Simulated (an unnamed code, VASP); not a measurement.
# Cross-check of GeMo (NiAs type (invented)) between VASP and the unnamed code

Wanted: the spread between two codes on one cell, functional and k mesh. The cell is generated by rule, not measured, and may not be a known phase. Of the first pair: The two relaxations start from unlike cells of this crystal (the structure described is the unnamed code's start), so only their ends are compared.

Main program and level: unnamed code; plane waves, with VASP 6.6.1 beside it; PBE.

## (1) Set-up

The structure is hexagonal, space group P6_3/mmc (No. 194). The conventional cell has a = 3.889 Å, b = 3.889 Å, c = 6.339 Å, α = 90.00°, β = 90.00°, γ = 120.00°. Nearest to Mo lie 6 Ge at 2.75 Å. Ge has 6 Mo at 2.75 Å nearest. Farther neighbours are not listed.

## (2) the unnamed code: relaxation of cell and atoms, PBE, pair 1

The unnamed code runs on its default PAW (the set named soft_2) files.

The relaxed volume is the usual yardstick between codes: in a stiff, nearly cubic crystal its relative difference is about their pressure difference at one cell divided by the bulk modulus.

input.yaml

```yaml
crystal:
  lattice:
    - [3.889088, 0.0, 0.0]
    - [-1.944544, 3.368049, 0.0]
    - [0.0, 0.0, 6.33921]
  atoms:
    - { symbol: Mo, position: [0.0, 0.0, 0.0] }
    - { symbol: Mo, position: [0.0, 0.0, 0.5] }
    - { symbol: Ge, position: [0.333333, 0.666667, 0.25] }
    - { symbol: Ge, position: [0.666667, 0.333333, 0.75] }
kpoints:
  mp_grid: { grid: [6, 6, 4] }
hamiltonian:
  xc: pbe
scf:
  occupations: { method: gaussian, width: 0.1 }
output:
  forces: true
  stress: true
  eigenvalues: true
relax:
  adjacent_minimum: "off"
  f_tol: 0.05
  max_steps: 80
  cell: { stress_tol: 0.5 }
```

Launch:

```
$ dft run input.yaml --threads 2 --pin off --max-ram 5120MiB --backend cpu --events-out ev --progress --plain --runs-dir out
```

Numbers of over 12 decimals in the logs are rounded to 6 here.

What it wrote:

```text
Warning: the atoms were moved onto the symmetric positions of the space group found under crystal.symmetry.tolerance 1.0e-5 (fractional; no operation is sought that the atoms, as they stand in a round, miss by more than twice it, and no atom is moved by as much as it), and the run uses the moved positions. Before a round's move an operation carried an atom to 3.89e-6 Å from where it should land, the largest such dist [...]
The last accepted step is kept in <dir> (removed where the run ends without a failure and the disk answers)
Engine: dft, aarch64-unknown-linux-gnu
Pseudopotentials: kind: paw
Pseudopotential: Mo, paw, valence charge 14, recommended cutoff 420 eV (normal), Mo.paw
Pseudopotential: Ge, paw, valence charge 14, recommended cutoff 420 eV (normal), Ge.paw
Functional definition: PBE
  parameter kappa = 0.804
  parameter beta = 0.066725
  exchange = pbe_x(kappa = kappa, mu = beta*pi^2/3)
  correlation = pbe_c(beta = beta)
Crystal: 4 atoms, lattice volume = 83.035 Å³
Basis set: ecut = 420 eV, 1653 PW (Γ), exchange–correlation on 54×54×90 points (8 copies of the dense FFT grid, shifted against one another)
Bands: 34, of which v1, the nominal top of the filled ones, is band 28 counted from 1 (27 counted from 0)
Symmetry: 24 space group operations
Space group: P63/mmc (ITA 194), of the structure as read, at distance tolerance 4.4e-5 Å
k-points: 21 of 144
Non-local potential: Mo, projectors of the file, l = 0: 3, l = 1: 2, l = 2: 2, l = 3: 1
Non-local potential: Ge, projectors of the file, l = 0: 2, l = 1: 2, l = 2: 3, l = 3: 1
PAW form: soft (Blöchl's): semilocal exchange-correlation on the pseudo side does not see the compensation charge
PAW one-centre angular grid: Mo, 590 points (default); XC on 64 Gauss nodes
PAW one-centre angular grid: Ge, 590 points (default); XC on 64 Gauss nodes
Initial density: superposition of atomic densities (neutral atoms: chi_scale 0, normalization atom), corrected by the library's trained network
Initial wavefunctions: pseudopotential atomic-orbital guess
Functional: x = pbe(κ = 0.804, μ = 0.219515), c = pbe(β = 0.066725)
SCF iter   1: F=—  HF=-18500.134864 eV  |F-HF|=—  |Δ(HF+E_count)|=         —  Δρ=4.53e-3  dr2=1.03e-2  ethr=1.77e-3  ⟨swp⟩=5.8  Hψ=2469  notcnv=0
[...]
SCF iter   2: F=—  HF=-18502.205627 eV  |F-HF|=—  |Δ(HF+E_count)|=   1.53e-3  Δρ=1.98e-3  dr2=2.61e-3  ethr=1.51e-5  ⟨swp⟩=1.2  Hψ=722  notcnv=0
SCF iter   3: F=—  HF=-18502.205011 eV  |F-HF|=—  |Δ(HF+E_count)|=   6.16e-4  Δρ=2.47e-4  dr2=2.45e-5  ethr=4.67e-6  ⟨swp⟩=2.0  Hψ=910  notcnv=0
SCF iter   4: F=—  HF=-18502.205018 eV  |F-HF|=—  |Δ(HF+E_count)|=   6.14e-6  Δρ=8.86e-5  dr2=3.89e-6  ethr=4.38e-8  ⟨swp⟩=2.0  Hψ=1120  notcnv=0
iter 5 did not close the SCF: its close was put off for the readings that it lacked (scf_convergence_deferred on its scf_iter line)
SCF iter   5: F=-18502.205016 eV  HF=-18502.205016 eV  |F-HF|=4.19e-8  |Δ(HF+E_count)|=   1.99e-6  Δρ=2.37e-5  dr2=2.81e-7  ethr=6.94e-9  ⟨swp⟩=2.0  Hψ=1042  notcnv=0
SCF iter   6: F=-18502.205016 eV  HF=-18502.205016 eV  |F-HF|=3.64e-12  |Δ(HF+E_count)|=   2.61e-8  Δρ=5.22e-6  dr2=1.22e-8  ethr=5.02e-10  ⟨swp⟩=2.0  Hψ=2556  notcnv=0
SCF 11 converged in 6 iterations: F = -18502.205016 eV  dr2 = 1.22e-8
relax step  11: F+E_penalty+E_count = -18502.20501566 eV  Δ(F+E_penalty+E_count) = +1.620e-3 eV  max|allowed force component| = 1.110e-16 eV/Å  Δτ_max = 0.0000 Å  P = +0.091 GPa  Ω = 63.820 Å³  energy of the carried Pulay correction = +1.545e-4 eV  (6 SCF iters, dr2 threshold 4.00e-7 eV, rejected (line search))
[...]
relax step  12: F+E_penalty+E_count = -18502.20807882 eV  Δ(F+E_penalty+E_count) = -1.444e-3 eV  max|allowed force component| = 1.110e-16 eV/Å  Δτ_max = 0.0000 Å  P = -0.031 GPa  Ω = 64.127 Å³  energy of the carried Pulay correction = +5.952e-5 eV  (7 SCF iters, accepted)
[...]
relax step  13: F+E_penalty+E_count = -18502.20800414 eV  Δ(F+E_penalty+E_count) = +7.468e-5 eV  max|allowed force component| = 3.701e-17 eV/Å  Δτ_max = 0.0000 Å  P = -0.029 GPa  Ω = 64.127 Å³  stress off target by 8.82e-2 GPa  SCF on the basis re-selected at this cell (its energy is not comparable with the rows above)  (6 SCF iters)
basis re-selected at this cell: Δ(F+E_penalty+E_count) = +7.468e-5 eV, ΔP = +0.002 GPa vs the last step (what re-selecting the basis moved, of the pressure what is left beyond the Pulay correction that the steps carried, after the strain that the cell walked since its last selection, with what the two solves' SCF thresholds leave and, on support functions, any second-order correction that the steps lacked; it is no measure of the basis error at this ecutwfc). The dense FFT grid was sized anew with the basis: this SCF ran on 24×24×50 points, the steps before it on 24×24×48, so part of this shift can come from that change (see relax.cell in the input reference). [rest of the remark cut]
SCF converged after 6 iterations
Free energy (F): -18502.208004 eV
Harris-Foulkes:  -18502.208004 eV  (|F-HF|=3.64e-12)
Internal energy: -18502.198889 eV  (E = F + TS)
E sigma→0 (E₀):  -18502.203446 eV
Entropy (-TS):   -0.009115 eV (-2.279 meV/atom)
Fermi energy:    16.560900 eV
--- Per-component energies (eV) ---
  E_band       = -290.901426
  E_kinetic    = 1107.851410
  E_local      = -5732.005760  (includes V_loc(G=0)·N_el)
  E_nonlocal   = 1124.992672
  E_hartree    = 2356.234268
  E_xc         = -519.585073
  E_vxc        = -589.360564  (∫ρ·V_xc dr)
  E_paw        = -10443.251296  (= ΣΔE_a)
  E_vpaw       = -914.848470  (= ΣTr[D̂ρ^β])
  E_aug_tail   = 0.000699  (compensation charges beyond the density's cutoff)
  E_ewald      = -6396.435810
  E_smearing   = -0.009115  (= −TS)
  E_closure    = 0.000000  (closes the sum)
  Σ components = -18502.208004   (vs F -18502.208004, Δ=0.00e0)
--- Forces (eV/Å), atoms counted from 1 ---
  atom   1  Mo     0.00000000    -0.00000000     0.00000000
  atom   2  Mo    -0.00000000    -0.00000000     0.00000000
  atom   3  Ge    -0.00000000    -0.00000000     0.00000000
  atom   4  Ge     0.00000000     0.00000000     0.00000000
  max |Σ_I F_I| component: 9.25e-18 eV/Å
--- Stress (GPa, compression-positive) ---
       -0.087990      -0.000000       0.000000
        0.000000      -0.087990       0.000000
        0.000000       0.000000       0.088205
  P = ⅓ Tr σ = -0.0293 GPa (-0.293 kbar)
--- Band table (eV; the first three rows and the last of 21) ---
  k-point 0: bands = [... 24 lower, 15.8716, 15.8716, 16.4909, 16.6036, 16.6036, 16.7334, 17.4096, 17.4096, ... 2 higher]
  k-point 1: bands = [... 24 lower, 15.7454, 15.7454, 16.3683, 16.5984, 16.6883, 16.6883, 17.2402, 17.2402, ... 2 higher]
  k-point 2: bands = [... 24 lower, 15.4511, 15.4511, 16.3722, 16.3722, 16.9259, 16.9259, 16.9259, 16.9259, ... 2 higher]
  k-point 20: bands = [... 24 lower, 13.4710, 13.4710, 15.4931, 15.4931, 18.8879, 18.8879, 18.9345, 18.9345, ... 2 higher]
--- Relaxed structure (11 steps of the walk, 9 accepted, 2 SCFs on fresh bases) ---
  F+E_penalty+E_count = -18502.20800414 eV   max|allowed force component| = 3.701e-17 eV/Å   (the final SCF, on the basis selected at the relaxed cell)
  cell:  # Å, volume = 64.1274 Å³
    - [3.186685, 0, 0.0]
    - [-1.593343, 2.759751, 0.0]
    - [0.0, 0.0, 7.291798]
  atoms:
    - { symbol: Mo, position: [0, 0, 0] }
    - { symbol: Mo, position: [0, 0, 0.500000] }
    - { symbol: Ge, position: [0.333333, 0.666667, 0.250000] }
    - { symbol: Ge, position: [0.666667, 0.333333, 0.750000] }
```

Wall time 24 s (2 threads of Arm Neoverse V1, shared host).

In the SCF lines HF is the Harris–Foulkes energy and dr2 the Hartree energy of the density residual, in eV; the loop may stop once dr2 is under the threshold and the program's other checks hold. Hψ counts applications of the Hamiltonian.

## (3) VASP: relaxation of cell and atoms, PBE, pair 1

Its own start cell and the same functional, mesh and smearing now go to VASP, with its own data sets.

Lines of VASP's logs that name or quote its potential files are left out.

INCAR

```
SYSTEM = GeMo
PREC = Accurate
ENCUT = 500
EDIFF = 1E-07
NELM = 120
ISMEAR = 0
SIGMA = 0.1
LREAL = .FALSE.
ALGO = Normal
GGA = PE
NBANDS = 34
LASPH = .TRUE.
LORBIT = 11
LWAVE = .FALSE.
LCHARG = .FALSE.
ISIF = 3
IBRION = 2
NSW = 80
EDIFFG = -0.005
GGA_COMPAT = .FALSE.
NELMIN = 4
KPAR = 2
```

POSCAR

```
GeMo
1.0
    3.1923435281      0.0000000000      0.0000000000
   -1.5961717640      2.7646505902      0.0000000000
    0.0000000000      0.0000000000      7.2787872422
Mo Ge
2 2
Direct
    0.0000000000      0.0000000000      0.0000000000
    0.0000000000      0.0000000000      0.5000000000
    0.3333333333      0.6666666667      0.2500000000
    0.6666666667      0.3333333333      0.7500000000
```

KPOINTS

```
Automatic mesh
0
Gamma
6 6 4
0 0 0
```

PAW data sets: Mo_sv and Ge_d (PBE family, release 64).

Launch:

```
$ mpirun -np 2 vasp_std
```

What it wrote:

```text
[banner, memory and clock lines left out]
running    2 mpi-ranks, on    1 nodes
 distrk:  each k-point on    1 cores,    2 groups
 distr:  one band on    1 cores,    1 groups

 POSCAR found type information on POSCAR MoGe
 POSCAR found :  2 types and       4 ions
 LDA part: xc-table for (Slater+PW92), standard interpolation
 POSCAR, INCAR and KPOINTS ok, starting setup
 FFT: planning ... GRIDC
 FFT: planning ... GRID_SOFT
 FFT: planning ... GRID
 WAVECAR not read
 entering main loop
       N       E                     dE             d eps       ncg     rms          rms(c)
DAV:   1     0.607252585309E+03    0.60725E+03   -0.28696E+04  1832   0.396E+03
DAV:   2     0.463727649608E+02   -0.56088E+03   -0.54965E+03  1444   0.801E+02
DAV:   3    -0.295369774561E+02   -0.75910E+02   -0.74228E+02  1670   0.205E+02
DAV:   4    -0.327855977711E+02   -0.32486E+01   -0.32031E+01  1698   0.438E+01
DAV:   5    -0.328514588245E+02   -0.65861E-01   -0.65748E-01  1780   0.700E+00    0.208E+01
DAV:   6    -0.312272170127E+02    0.16242E+01   -0.10055E+01  1632   0.158E+01    0.363E+00
DAV:   7    -0.311185483893E+02    0.10867E+00   -0.60840E-01  1876   0.710E+00    0.278E+00
DAV:   8    -0.310884523666E+02    0.30096E-01   -0.92469E-02  1740   0.245E+00    0.327E-01
DAV:   9    -0.310876606183E+02    0.79175E-03   -0.73743E-03  1902   0.976E-01    0.168E-01
DAV:  10    -0.310876412174E+02    0.19401E-04   -0.89607E-04  1656   0.277E-01    0.494E-02
DAV:  11    -0.310876481767E+02   -0.69593E-05   -0.70998E-05  1650   0.631E-02    0.838E-03
DAV:  12    -0.310876459516E+02    0.22252E-05   -0.15347E-05  1866   0.502E-02    0.455E-03
DAV:  13    -0.310876457794E+02    0.17212E-06   -0.21169E-06  1740   0.166E-02    0.719E-03
DAV:  14    -0.310876458460E+02   -0.66602E-07   -0.52327E-07  1448   0.808E-03
   1 F= -.31087646E+02 E0= -.31082880E+02  d E =-.310876E+02
[...]
2 F= -.31087780E+02 E0= -.31083108E+02  d E =-.133864E-03
[...]
3 F= -.31087795E+02 E0= -.31083158E+02  d E =-.149033E-03
[...]
4 F= -.31087875E+02 E0= -.31083291E+02  d E =-.803799E-04
 trial-energy change:   -0.000080  1 .order   -0.000080   -0.000088   -0.000072
 step:   0.8675(harm=  1.3460)  dis= 0.00000  next Energy=   -31.087973 (dE=-0.178E-03)
 bond charge predicted
       N       E                     dE             d eps       ncg     rms          rms(c)
DAV:   1    -0.310905060795E+02   -0.26308E-02   -0.75401E-02  1606   0.239E+00    0.356E-01
DAV:   2    -0.310885167864E+02    0.19893E-02   -0.43942E-03  1520   0.566E-01    0.149E-01
DAV:   3    -0.310880645986E+02    0.45219E-03   -0.68093E-04  1820   0.248E-01    0.648E-02
DAV:   4    -0.310880001873E+02    0.64411E-04   -0.10480E-04  1914   0.759E-02    0.223E-02
DAV:   5    -0.310879984747E+02    0.17125E-05   -0.97562E-06  1710   0.340E-02    0.494E-03
DAV:   6    -0.310879988397E+02   -0.36492E-06   -0.10584E-06  1494   0.939E-03    0.189E-03
DAV:   7    -0.310879988067E+02    0.33002E-07   -0.87545E-08   776   0.301E-03
   5 F= -.31087999E+02 E0= -.31083546E+02  d E =-.203928E-03
 curvature:  -1.33 expect dE=-0.180E-04 dE for cont linesearch -0.180E-04
 trial: gam=-0.09345 g(F)=  0.327E-47 g(S)=  0.135E-04 ort = 0.108E-03 (trialstep = 0.373E+00)
 search vector abs. value=  0.866E-06
 reached required accuracy - stopping structural energy minimisation
```

From OUTCAR (step 3):

```text
ion  position               nearest neighbor table
   1  0.000  0.000  0.000-   3 2.59   4 2.59   4 2.59   3 2.59   4 2.59   3 2.59
   2  0.000  0.000  0.500-   3 2.59   4 2.59   4 2.59   3 2.59   4 2.59   3 2.59
   3  0.333  0.667  0.250-   1 2.59   2 2.59   1 2.59   2 2.59   1 2.59   2 2.59
   4  0.667  0.333  0.750-   1 2.59   2 2.59   1 2.59   2 2.59   1 2.59   2 2.59

  LATTYP: Found a hexagonal cell.
 ALAT       =     3.1923435281
 C/A-ratio  =     2.2800764323

 Subroutine GETGRP returns: Found 24 space group operations
 (whereof 12 operations were pure point group operations)

The static configuration has the point symmetry D_3d.
 The point group associated with its full space group is D_6h.

 Found     21 irreducible k-points:

   k-points           NKPTS =     21   k-points in BZ     NKDIM =     21   number of bands    NBANDS=     34

   dimension x,y,z NGX =    24 NGY =   24 NGZ =   54
   dimension x,y,z NGXF=    48 NGYF=   48 NGZF=  108

   ENCUT  =  500.0 eV  36.75 Ry    6.06 a.u.   5.82  5.82 13.27*2*pi/ulx,y,z

   NELECT =      56.0000    total number of electrons

 k-points in reciprocal lattice and weights: Automatic mesh
   0.00000000  0.00000000  0.00000000       0.007
   0.16666667  0.00000000  0.00000000       0.042
   0.33333333  0.00000000  0.00000000       0.042
   0.50000000  0.00000000  0.00000000       0.021
   0.16666667  0.16666667  0.00000000       0.042
   0.33333333  0.16666667  0.00000000       0.083
   0.33333333  0.33333333  0.00000000       0.014
   0.00000000  0.00000000  0.25000000       0.014
   0.16666667  0.00000000  0.25000000       0.083
[...]
0.33333333  0.16666667  0.50000000       0.083
   0.33333333  0.33333333  0.50000000       0.014

 average (electrostatic) potential at core
       1 -71.6351       2 -71.6351       3 -68.9173       4 -68.9173

 E-fermi :   9.8608

 k-point     1 :       0.0000    0.0000    0.0000
  band No.  band energies     occupation
    ...
     23       8.3771      2.00000
     24       8.3771      2.00000
     25       9.1731      2.00000
     26       9.1731      2.00000
     27       9.7645      1.82676
     28       9.9112      0.47574
     29       9.9112      0.47574
     30      10.0088      0.03629
     31      10.7108      0.00000
     32      10.7108      0.00000
    ...

 k-point     2 :       0.1667    0.0000    0.0000
  band No.  band energies     occupation
    ...
     25       8.6339      2.00000
     26       9.1077      2.00000
     27       9.1858      2.00000
     28       9.6524      1.99678
     29       9.7088      1.96835
     30      10.2230      0.00000
     31      10.5867      0.00000
     32      12.7487      0.00000
     33      13.4654      0.00000
     34      15.1384      0.00000

 k-point     3 :       0.3333    0.0000    0.0000
  band No.  band energies     occupation
    ...
     23       6.8200      2.00000
     24       7.1149      2.00000
     25       7.7189      2.00000
     26       8.2405      2.00000
     27       8.4752      2.00000
     28      10.2249      0.00000
     29      10.5868      0.00000
     30      10.7096      0.00000
     31      11.1875      0.00000
     32      12.5108      0.00000
    ...

  Total       -0.0194061     -0.0194061      0.0191479     -0.0000000      0.0000000      0.0000000
  in kB       -0.4842251     -0.4842251      0.4777843     -0.0000000      0.0000000      0.0000000
  external PRESSURE =      -0.1635553 kB  Pullay stress =       0.0000000 kB

  energy-cutoff  :      500.00
  volume of cell :       64.21
      direct lattice vectors                 reciprocal lattice vectors
     3.185732442 -0.000000000  0.000000000     0.313899556  0.181229994  0.000000000
    -1.592866221  2.758925222 -0.000000000     0.000000000  0.362459987  0.000000000
    -0.000000000  0.000000000  7.305522722    -0.000000000  0.000000000  0.136882744

 POSITION                                       TOTAL-FORCE (eV/Angst)
 -----------------------------------------------------------------------------------
      0.00000     -0.00000      0.00000        -0.000000      0.000000     -0.000000
     -0.00000     -0.00000      3.65276        -0.000000      0.000000     -0.000000
     -0.00000      1.83928      1.82638         0.000000      0.000000     -0.000000
      1.59287      0.91964      5.47914        -0.000000     -0.000000      0.000000
 -----------------------------------------------------------------------------------
    total drift:                               -0.000000      0.000000      0.000000

  FREE ENERGIE OF THE ION-ELECTRON SYSTEM (eV)
  ---------------------------------------------------
  free  energy   TOTEN  =       -31.0879988067 eV

  energy  without entropy=      -31.0790926662  energy(sigma->0) =      -31.08354574

 reached required accuracy - stopping structural energy minimisation

 total charge
# of ion       s       p       d       tot
------------------------------------------
    1        2.262   6.157   4.000  12.420
    2        2.262   6.157   4.000  12.420
    3        1.135   1.296  10.090  12.520
    4        1.135   1.296  10.090  12.520
--------------------------------------------------
tot          6.794  14.906  28.180  49.880

[... 3 further parts left out ...]
```

## (4) Differences

Known differences besides the potentials themselves: the cutoff is 420 eV in the unnamed code and 500 eV in VASP; the unnamed code adds a Pulay correction to the stress that steers its cell, VASP none. Total energies have different zeros and are not compared.

The two programs side by side:

| quantity | unnamed code | VASP | difference |
| --- | --- | --- | --- |
| volume (Å³) | 64.13 | 64.21 | -0.13 % |
| edge a after relaxation, in the typed setting (Å) | 3.187 | 3.186 | +0.03 % |
| edge c after relaxation, in the typed setting (Å) | 7.292 | 7.306 | -0.19 % |

[end of part 1 of 2]

[Lines on the potential files, build, host, timing and source positions are cut from VASP's logs without a mark.]

[Logs are printed without paths, hosts, clocks, repeated set-up lines and the standing remarks that a program may print on its own settings, such as how far it seeks lower states.]

[Hosts, paths, dates, database ids (printed as entryN), source tags and the programs' standing remarks are cut or masked in the printed files.]

[VASP runs that did not converge can be left out without a line of their own.]
